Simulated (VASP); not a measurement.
Input of a VASP 6.6.1 run:

Contents of INCAR:

```
SYSTEM = ScPdF3
  PREC = Accurate
  ENCUT = 520
  EDIFF = 1E-7
  ISMEAR = 0
  SIGMA = 0.1
  LREAL = .FALSE.
  LASPH = .TRUE.
  NELM = 100
  ALGO = Normal
  ISIF = 2
  LWAVE = .FALSE.
  LCHARG = .TRUE.
  GGA = PE
  LELF = .TRUE.
  LVHAR = .TRUE.
  NBANDS = 29
```

The input KPOINTS:

```
Automatic mesh
0
G
  4 4 4
  0 0 0
```

The input POSCAR:

```
ScPdF3
1.0
    3.8198053900      0.0000000000      0.0000000000
    0.0000000000      3.8198053900      0.0000000000
    0.0000000000      0.0000000000      3.8198053900
Sc Pd F
1 1 3
Direct
    0.5000000000      0.5000000000      0.5000000000
    0.0000000000      0.0000000000      0.0000000000
    0.5000000000      0.0000000000      0.0000000000
    0.0000000000      0.5000000000      0.0000000000
    0.0000000000      0.0000000000      0.5000000000
```

Potentials or basis: VASP PAW PBE potentials, release 64 (Sc_sv, Pd, F).

The run is started by

```sh
$ cat potpaw_PBE.64/Sc_sv/POTCAR potpaw_PBE.64/Pd/POTCAR potpaw_PBE.64/F/POTCAR > POTCAR
$ mpirun -np 1 vasp_std > vasp.out
```

Q: What does it give for the band gap on the k mesh?

A: None (metal or under the smearing width).

Q: Estimate the pressure.

A: 64.2 GPa.

Caveat: the k mesh is coarse (spacing up to 0.41 Å⁻¹), so the values aren't converged; the pressure on the cell as given is tens of GPa.

Timing: the PBE single point behind this (5 atoms in its input) needed 16 s on one MPI rank of AMD EPYC 9R45 (Zen 5). The host was shared with other jobs.
